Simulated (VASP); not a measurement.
Data:

```
TlI
1.0
    4.28085     0.00000     0.00000
    0.00000     4.28085     0.00000
    0.00000     0.00000     4.28085
Tl I
1 1
Direct
  0.00000   0.00000   0.00000
  0.50000   0.50000   0.50000
```

Method: PBE GGA, VASP's PBE PAW potentials (set 64) (plane waves; VASP). Settings: 400 eV cut-off, Gaussian smearing of 0.050 eV, potentials Tl_d I.

Unless said otherwise, spin-orbit coupling is left out, though it shifts the bands of the heavy elements here.

Task: Estimate the band gap (along the path) with the smallest direct gap where there is one.

Result: 
- band gap (along the path): 1.81 eV
- smallest direct gap (along the path): 2.10 eV

The absolute energy has meaning only against runs of the same code, potentials and settings.

The structure comes from a computed database's TlI entry (Pm-3m); how it stands against other phases isn't given here. It was relaxed first.
